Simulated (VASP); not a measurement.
# LaCuS2 (P1) in VASP: single point with r2SCAN

Aim: the single point of LaCuS2 with r2SCAN.

Program: VASP 6.6.1. These are calculated values, not measurements. Logs are shortened: lines on timing, memory, paths and dates and some standing lists are left out, and cuts for length are marked.

**1. The cell of the first run**

The typed cell holds 4 atoms: a = 6.182 Å, b = 6.182 Å, c = 6.182 Å, α = 39.05°, β = 39.05°, γ = 39.05°.

**2. Single point, r2SCAN**

POSCAR reads:

```
LaCuS2
1.0
    2.0659896073      1.1927996559      5.7030646401
   -2.0659896073      1.1927996559      5.7030646401
    0.0000000000     -2.3855993118      5.7030646401
Cu La S
1 1 2
Direct
    1.0168715669     -0.0334042875      0.0305136878
    0.4887032290      0.5217987488      0.4845815497
    0.2382156516      0.3100475715      0.2466395680
    0.6879642987      0.7362781913      0.7648471992
```

INCAR.step1 reads:

```
ALGO = Normal
EDIFF = 1E-4
ENCUT = 520
GGA = PE
ISMEAR = -1
LASPH = T
LCHARG = F
LREAL = F
LWAVE = T
NBANDS = 25
NELM = 80
PREC = Accurate
SIGMA = 0.19
```

INCAR.step2 reads:

```
ALGO = Normal
EDIFF = 1E-7
ENCUT = 520
ISIF = 2
ISMEAR = -1
ISTART = 1
LASPH = T
LCHARG = F
LMIXTAU = T
LREAL = F
LWAVE = F
METAGGA = R2SCAN
NBANDS = 25
NELM = 80
PREC = Accurate
SIGMA = 0.19
```

KPOINTS reads:

```
k-points
0
Gamma
  4 4 4
```

Potentials or basis: VASP PAW PBE potentials, release 64 (Cu, La, S).

Command:

```bash
$ cat potpaw_PBE.64/Cu/POTCAR potpaw_PBE.64/La/POTCAR potpaw_PBE.64/S/POTCAR > POTCAR
$ cp INCAR.step1 INCAR
$ mpirun -np 1 vasp_std > vasp.out
$ cp INCAR.step2 INCAR
$ mpirun -np 1 vasp_std > vasp.out
```

OUTCAR:

```text
EDIFF = 1E-7
   ENCUT = 520
   ISIF = 2
   ISMEAR = -1
   ISTART = 1
   LASPH = T
   LREAL = F
   METAGGA = R2SCAN
   NELM = 80
   PREC = Accurate

 ion  position               nearest neighbor table
   1  0.017  0.967  0.031-   4 2.41   3 2.43   4 2.62   4 2.74
   2  0.489  0.522  0.485-   4 2.82   3 2.89   3 2.92   3 3.00   4 3.01   4 3.05
   3  0.238  0.310  0.247-   1 2.43   2 2.89   2 2.92   2 3.00
   4  0.688  0.736  0.765-   1 2.41   1 2.62   1 2.74   2 2.82   2 3.01   2 3.05

  LATTYP: Found a trigonal (rhomboedric) cell.
 ALAT       =     6.1819115463
 COS(alpha) =     0.7766218513

  Lattice vectors:

 A1 = (   2.0659896073,   1.1927996559,   5.7030646401)
 A2 = (  -2.0659896073,   1.1927996559,   5.7030646401)
 A3 = (   0.0000000000,  -2.3855993118,   5.7030646401)

Analysis of symmetry for initial positions (statically):
=====================================================================
 Subroutine PRICEL returns:
 Original cell was already a primitive cell.

 Routine SETGRP: Setting up the symmetry group for a
 trigonal (rhombohedral) supercell.

 Subroutine GETGRP returns: Found  1 space group operations
 (whereof  1 operations were pure point group operations)
 out of a pool of 12 trial point group operations.

The static configuration has the point symmetry C_1 .

Analysis of symmetry for dynamics (positions and initial velocities):
=====================================================================
 Subroutine PRICEL returns:
 Original cell was already a primitive cell.

 Routine SETGRP: Setting up the symmetry group for a
 trigonal (rhombohedral) supercell.

 Subroutine GETGRP returns: Found  1 space group operations
 (whereof  1 operations were pure point group operations)
 out of a pool of 12 trial point group operations.

The dynamic configuration has the point symmetry C_1 .

 Subroutine INISYM returns: Found  1 space group operations
 (whereof  1 operations are pure point group operations),
 and found     1 'primitive' translations

----------------------------------------------------------------------------------------

                                     Primitive cell

  volume of cell :      84.3248

  direct lattice vectors                    reciprocal lattice vectors
     2.065989607  1.192799656  5.703064640     0.242014770  0.139727293  0.058448107
    -2.065989607  1.192799656  5.703064640    -0.242014770  0.139727293  0.058448107
     0.000000000 -2.385599312  5.703064640     0.000000000 -0.279454585  0.058448107

  length of vectors
     6.181911546  6.181911546  6.181911546     0.285501395  0.285501395  0.285501395

  position of ions in fractional coordinates (direct lattice)
     0.016871567  0.966595713  0.030513688
     0.488703229  0.521798749  0.484581550
     0.238215652  0.310047572  0.246639568
     0.687964299  0.736278191  0.764847199

  ion indices of the primitive-cell ions
   primitive index   ion index
                 1           1
                 2           2
                 3           3
                 4           4

----------------------------------------------------------------------------------------

 KPOINTS: k-points

Automatic generation of k-mesh.
 Grid dimensions read from file:
 generate k-points for:    4    4    4

 Generating k-lattice:

  Cartesian coordinates                     Fractional coordinates (reciprocal lattice)
     0.060503693  0.034931823  0.014612027     0.250000000  0.000000000  0.000000000
    -0.060503693  0.034931823  0.014612027     0.000000000  0.250000000  0.000000000
     0.000000000 -0.069863646  0.014612027     0.000000000  0.000000000  0.250000000

  Length of vectors
     0.071375349  0.071375349  0.071375349

  Shift w.r.t. Gamma in fractional coordinates (k-lattice)
     0.000000000  0.000000000  0.000000000

 Subroutine IBZKPT returns following result:
 ===========================================

 Found     36 irreducible k-points:

 Following reciprocal coordinates:
            Coordinates               Weight
  0.000000  0.000000  0.000000      1.000000
  0.250000  0.000000  0.000000      2.000000
  0.000000  0.250000  0.000000      2.000000
  0.000000  0.000000  0.250000      2.000000
  0.500000  0.000000  0.000000      1.000000
  0.000000  0.500000  0.000000      1.000000
[... 16 lines left out ...]
  0.250000  0.250000  0.250000      2.000000
  0.500000  0.250000  0.250000      2.000000
 [... further k-points ...]
   k-points           NKPTS =     36   k-points in BZ     NKDIM =     36   number of bands    NBANDS=     25
   number of dos      NEDOS =    301   number of ions     NIONS =      4
   total plane-waves  NPLWV = 110592
   dimension x,y,z NGX =    48 NGY =   48 NGZ =   48
   dimension x,y,z NGXF=    96 NGYF=   96 NGZF=   96
   ions per type =               1   1   2
   NGX,Y,Z   is equivalent  to a cutoff of  12.91, 12.91, 12.91 a.u.
   NGXF,Y,Z  is equivalent  to a cutoff of  25.82, 25.82, 25.82 a.u.
 SYSTEM =  unknown system
   PREC   = accura    normal or accurate (medium, high low for compatibility)
   ISTART =      1    job   : 0-new  1-cont  2-samecut
   ICHARG =      0    charge: 1-file 2-atom 10-const
   ISPIN  =      1    spin polarized calculation?
   LNONCOLLINEAR =      F non collinear calculations
   LSORBIT =      F    spin-orbit coupling
   LASPH  =      T    aspherical Exc in radial PAW
   ENCUT  =  520.0 eV  38.22 Ry    6.18 a.u.  11.49 11.49 11.49*2*pi/ulx,y,z
   NELM   =     80;   NELMIN=  2; NELMDL=  0     # of ELM steps
   EDIFF  = 0.1E-06   stopping-criterion for ELM
   LREAL  =      F    real-space projection
   EDIFFG = 0.1E-05   stopping-criterion for IOM
   NSW    =      0    number of steps for IOM
   IBRION =     -1    ionic relax: 0-MD 1-quasi-New 2-CG
   NFREE  =      0    steps in history (QN), initial steepest desc. (CG)
   ISIF   =      2    stress and relaxation
   ISYM   =      2    0-nonsym 1-usesym 2-fastsym
   POTIM  = 0.5000    time-step for ionic-motion
   TEBEG  =    0.0;   TEEND  =   0.0 temperature during run
   PSTRESS=    0.0 pullay stress
   NELECT =      34.0000    total number of electrons
   NUPDOWN=      -1.0000    fix difference up-down
   EMIN   =  10.00;   EMAX   =-10.00  energy-range for DOS
   EFERMI =   0.00;   METHOD = LEGACY
   ISMEAR =    -1;   SIGMA  =   0.19  broadening in eV -4-tet -1-fermi 0-gaus
   EFERMI_NEDOS =   21; number of points for ismear=-14 and -15
   IALGO  =     38    algorithm
   IMIX   =      4    mixing-type and parameters
     AMIX     =   0.40;   BMIX     =  1.00
     AMIX_MAG =   1.60;   BMIX_MAG =  1.00
  volume/ion in A,a.u.               =      21.08       142.26
  Fermi-wavevector in a.u.,A,eV,Ry     =   1.209436  2.285502 19.901710  1.462734
  Thomas-Fermi vector in A             =   2.345013
   LORBIT       =      0    0 simple, 1 ext, 2 COOP (PROOUT), +10 PAW based schemes
   METAGGA = R2SCAN    functional components
   LHFCALC =     F    Hartree Fock is set to
   AEXX    =    0.0000 exact exchange contribution
   IVDW    =     0    specifies the selected vdW correction
   LEPSILON=     F    determine dielectric tensor
   LRPA    =     F    only Hartree local field effects (RPA)
 non-spin polarized calculation
  energy-cutoff  :      520.00
  volume of cell :       84.32
 maximum number of plane-waves:      2295
 NGX is ok and might be reduce to    48
   NGX = 23   NGY = 23   NGZ = 23

 number of electron      34.0000002 magnetization

 Free energy of the ion-electron system (eV)
  ---------------------------------------------------
  ext. energy  EPLUGINS =         0.00000000
  ---------------------------------------------------
  free energy    TOTEN  =       -62.10905795 eV

  energy without entropy =      -62.08149612  energy(sigma->0) =      -62.09527703

 E-fermi :   7.4180     XC(G=0): -10.7738

 val. band max:        6.6807326768   @ k =  -0.2500   0.5000   0.2500
 cond. band min:       7.8616022890   @ k =   0.5000   0.5000   0.0000
 fundamental gap:      1.1808696123
 Fermi energy:         7.4180431658

 k-point     1 :       0.0000    0.0000    0.0000
  band No.  band energies     occupation
      1     -26.8546      2.00000
      2     -10.5140      2.00000
      3      -9.9472      2.00000
      4      -9.9363      2.00000
      5      -7.0712      2.00000
      6      -5.0100      2.00000
[... 17 lines left out ...]
     24       9.6368      0.00002
     25       9.8359      0.00001

 k-point     2 :       0.2500    0.0000    0.0000
  band No.  band energies     occupation
      1     -26.8297      2.00000
      2     -10.4118      2.00000
      3     -10.3236      2.00000
      4     -10.0086      2.00000
      5      -6.5735      2.00000
      6      -5.3363      2.00000
[... 17 lines left out ...]
     24       9.7479      0.00001
     25       9.9144      0.00000

 k-point     3 :       0.0000    0.2500    0.0000
  band No.  band energies     occupation
      1     -26.8299      2.00000
      2     -10.4265      2.00000
      3     -10.2999      2.00000
      4     -10.0096      2.00000
      5      -6.6108      2.00000
      6      -5.2962      2.00000
[... 17 lines left out ...]
     24       9.7521      0.00001
     25       9.9261      0.00000

 k-point     4 :       0.0000    0.0000    0.2500
  band No.  band energies     occupation
      1     -26.8291      2.00000
      2     -10.4045      2.00000
      3     -10.3572      2.00000
      4     -10.0038      2.00000
      5      -6.4646      2.00000
      6      -5.4604      2.00000
[... 17 lines left out ...]
     24       9.7285      0.00001
     25       9.8650      0.00001
[... 477 lines left out ...]
 k-point    22 :       0.0000    0.5000    0.5000
  band No.  band energies     occupation
      1     -26.8044      2.00000
      2     -10.7252      2.00000
      3     -10.2243      2.00000
      4     -10.0738      2.00000
      5      -6.0168      2.00000
      6      -5.6788      2.00000
[... 17 lines left out ...]
     24       9.8658      0.00001
     25       9.9106      0.00000

 k-point    23 :       0.2500    0.2500    0.2500
  band No.  band energies     occupation
      1     -26.8543      2.00000
      2     -10.5798      2.00000
      3      -9.9477      2.00000
      4      -9.9369      2.00000
      5      -6.7663      2.00000
      6      -5.2894      2.00000
[... 17 lines left out ...]
     24       9.6648      0.00001
     25       9.8363      0.00001

 k-point    24 :       0.5000    0.2500    0.2500
  band No.  band energies     occupation
      1     -26.8294      2.00000
      2     -10.4535      2.00000
      3     -10.3313      2.00000
      4     -10.0094      2.00000
      5      -6.4279      2.00000
      6      -5.3609      2.00000
[... 17 lines left out ...]
     24       9.8054      0.00001
     25       9.8503      0.00001

 [... further k-points ...]
[... 5 lines left out ...]
  --------------------------------------------------------------------------------------
  -------------------------------------------------------------------------------------
  Total       -1.2208292      0.4197589     -0.6663639      0.2459771     -0.6075680      0.3205378
  in kB      -23.1958505      7.9754518    -12.6609661      4.6735848    -11.5438402      6.0902429
  external PRESSURE =      -9.2937883 kB  Pullay stress =       0.0000000 kB

 VOLUME and BASIS-vectors are now :
 -----------------------------------------------------------------------------
  energy-cutoff  :      520.00
  volume of cell :       84.32
      direct lattice vectors                 reciprocal lattice vectors
     2.065989607  1.192799656  5.703064640     0.242014770  0.139727293  0.058448107
    -2.065989607  1.192799656  5.703064640    -0.242014770  0.139727293  0.058448107
     0.000000000 -2.385599312  5.703064640     0.000000000 -0.279454585  0.058448107

 POSITION                                       TOTAL-FORCE (eV/Angst)
 -----------------------------------------------------------------------------------
     -1.96212      1.10029      5.78280         0.080419     -0.087654      0.045896
     -0.06837      0.04931      8.52656        -0.107437     -0.321065      0.165166
     -0.14840      0.06559      4.53338         0.102647     -0.294634     -1.346329
     -0.09982     -0.12578     12.48452        -0.075629      0.703353      1.135267
 -----------------------------------------------------------------------------------
    total drift:                                0.000317     -0.001863      0.002039

  FREE ENERGIE OF THE ION-ELECTRON SYSTEM (eV)
  ---------------------------------------------------
  free  energy   TOTEN  =       -62.1090579463 eV

  energy  without entropy=      -62.0814961164  energy(sigma->0) =      -62.09527703
```

Wall time 23 min (1 thread of Intel Xeon Platinum 8488C (Sapphire Rapids), shared host); peak memory 0.41 GiB.

Results:

```
Free energy            : -62.1091 eV
Pressure               : -0.9 GPa
Largest force          : 1.382 eV/Å
Band gap on the k mesh : 1.18 eV (least direct gap 1.68 eV)
```

Forces in eV/Å, atoms in the order of the input:
```
Cu   0.080 -0.088  0.046
La  -0.107 -0.321  0.165
S    0.103 -0.295 -1.346
S   -0.076  0.703  1.135
```

Stress tensor (GPa, compression positive):
```
-2.32  0.47  0.61
 0.47  0.80 -1.15
 0.61 -1.15 -1.27
```

Levels at points of the mesh, in eV from the valence-band top:
| k point | band 14 | band 15 | band 16 | band 17 | band 18 | band 19 | band 20 | band 21 |
| --- | --- | --- | --- | --- | --- | --- | --- | --- |
| (0.00, 0.00, 0.00) | -1.29 | -1.14 | -0.82 | -0.41 | 2.22 | 2.42 | 2.57 | 2.71 |
| (0.50, 0.00, 0.00) | -1.57 | -1.53 | -0.40 | -0.09 | 2.04 | 2.72 | 2.77 | 2.83 |
| (0.00, 0.50, 0.00) | -1.58 | -1.53 | -0.27 | -0.11 | 2.13 | 2.74 | 2.77 | 2.83 |
| (0.00, 0.00, 0.50) | -1.56 | -1.50 | -0.44 | -0.13 | 1.99 | 2.59 | 2.78 | 2.83 |
| (0.50, 0.50, 0.00) | -1.52 | -1.33 | -0.73 | -0.50 | 1.18 | 2.58 | 2.73 | 2.89 |
| (0.50, 0.00, 0.50) | -1.53 | -1.48 | -0.69 | -0.51 | 1.32 | 2.65 | 2.73 | 2.88 |
| (0.00, 0.50, 0.50) | -1.58 | -1.51 | -0.76 | -0.54 | 1.33 | 2.63 | 2.73 | 2.88 |
| (0.50, 0.50, 0.50) | -1.62 | -1.46 | -0.30 | -0.15 | 1.62 | 2.45 | 2.52 | 2.69 |

Caveat: the k points lie up to 0.45 Å⁻¹ apart; the atoms stand as in a frame of molecular dynamics; the PAW data sets were made with another functional, which shifts forces and pressure a little; spin-orbit coupling is left out, which moves the levels of the heavy elements. A k mesh can miss the band edges.
